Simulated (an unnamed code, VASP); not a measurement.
# One calculation of Zn2PCl, two programs

```
P Cl Zn
1.0
     1.94346    3.36617    0.00000
    -1.94346    3.36617    0.00000
    -1.94346    1.12205    6.35369
P Cl Zn
1 1 2
Cartesian
  0.0000 2.2441 3.1768
  0.0000 0.0000 0.0000
  -1.9435 3.3662 4.3087
  0.0000 4.4882 2.0450
```

The cell was built by a generator and needn't be a form met in nature.

Alike in both runs: functional r2SCAN; k mesh 7 × 7 × 7; no spin polarisation.

The unnamed code relaxed the structure, and its values are those at the end. VASP's run is a single point on that final structure, the one shown.

|  | VASP | unnamed code |
| --- | --- | --- |
| version | VASP 6.6.1 | unnamed code |
| potentials or method | VASP PAW PBE potentials, release 64 (P, Cl, Zn) | PAW plane waves |
| plane-wave cutoff (eV) | 520 | 500 |
| occupations | fermi-dirac, width 0.1 eV | fermi-dirac |
| valence electrons in the cell | 36 | 36 |

The unnamed code gave:

* pressure (GPa): -6.6
* rms of the force components (eV/Å): 0.008

**Question.** What did VASP give for the same quantities?

**Answer.** Pressure (GPa): -6.6; rms of the force components (eV/Å): 0.014.

The unnamed code warned: «stress_scf_threshold_loose».

Caveats: the PAW data sets were made with another functional, which shifts forces and pressure a little (VASP).
